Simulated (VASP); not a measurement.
SrTe (relaxed from the CsCl type structure, space group Pm-3m) relaxed at rising pressure, in one space group throughout; other phases were not tried. The pressures are those reached. All values below come from PBEsol GGA, VASP's PBE PAW potentials (set 64) (plane waves; VASP).

| P (GPa) | V (Å³/atom) | k-mesh |
|---|---|---|
| -0.06 | 32.562 | 7×7×7 |
| 5.00 | 29.359 | 7×7×7 |
| 9.95 | 27.316 | 7×7×7 |
| 20.01 | 24.488 | 10×10×10 |
| 29.92 | 22.668 | 10×10×10 |

A change of mesh leaves a small step in the series.

Task: Fit an equation of state and predict the volume at 45.10 GPa.

Result: Least squares on the third-order Birch-Murnaghan form, P = (3B0/2)(y⁷ − y⁵)[1 + (3/4)(B′ − 4)(y² − 1)] with y = (V0/V)^(1/3), gives V0 = 32.524 Å³/atom, B0 = 40 GPa and B′ = 4.0, and so 20.694 Å³/atom. The run gave 20.730 Å³/atom, +0.2 % from the fit.

Pressures at which the relaxation failed are left out.

The structure was generated: SrTe was put into the CsCl type type (Pm-3m), which need not be its known phase.
